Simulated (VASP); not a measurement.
VASP runs on Mg2Ge (space group Fm-3m) share one base input (PBE GGA, plane waves, VASP's PBE PAW potentials (set 64)) and change the settings named in each case.

### POSCAR
```
Mg2Ge
1
    0.0000000000     3.1913000000     3.1913000000
    3.1913000000     0.0000000000     3.1913000000
    3.1913000000     3.1913000000     0.0000000000
Mg Ge
2 1
Direct
  0.7500000000   0.7500000000   0.7500000000
  0.2500000000   0.2500000000   0.2500000000
  0.0000000000   0.0000000000   0.0000000000
```

### KPOINTS
```
Automatic mesh
0
Gamma
9 9 9
0 0 0
```

### INCAR
```
ENCUT=300   ! plane-wave cut-off (eV)
GGA=PE   ! PBE
PREC=Accurate
EDIFF=1E-6
SIGMA=0.1
ISMEAR=1
LWAVE=F
LREAL=F
ISIF=2
LMAXMIX=4
LCHARG=F
LASPH=T   ! aspherical one-centre terms
SYSTEM=Mg2Ge
NELM=100   ! most electronic steps
ALGO=Normal
```

POTCAR, in this order: Mg Ge_d (PBE.64 set). Program: vasp_std.

```csv
change,E(σ→0) (eV/atom),pressure (GPa),−TS (eV)
base run,-2.7848,0.25,0.0004
NBANDS = 11,-2.7848,0.25,0.0004
KPOINTS 7×7×7 Γ-centred mesh,-2.7819,0.22,0.0002
"AEXX = 0.25, HFSCREEN = 0.2, ISYM = 3, LHFCALC = .TRUE., PRECFOCK = Fast, KPOINTS 5×5×5 Γ-centred mesh",-3.1057,-0.81,0.0001
EDIFF = 1E-03,-2.7848,0.62,0.0004
ENCUT = 120,41.1841,-1553.72,0.0003
```
Energies of different potentials or functionals have different zeros. The energy and pressure at 120 eV are artefacts of far too small a basis. The pressures at 300 eV also hold some Pulay stress, as that cutoff wasn't converged for stress, so they don't give the true pressure of this cell.

Left out are runs that ran out of time, are held back, or changed the cell or the kind of run, fixed moments of cells without a moment, rows past the twelfth, gaps on odd meshes, pressures of charged cells and columns that move by less than the noise.

The structure comes from a computed database's Mg2Ge entry; how it stands against other phases isn't given here. The cell was not relaxed at this level, its lattice was scaled by up to 2.5 %.
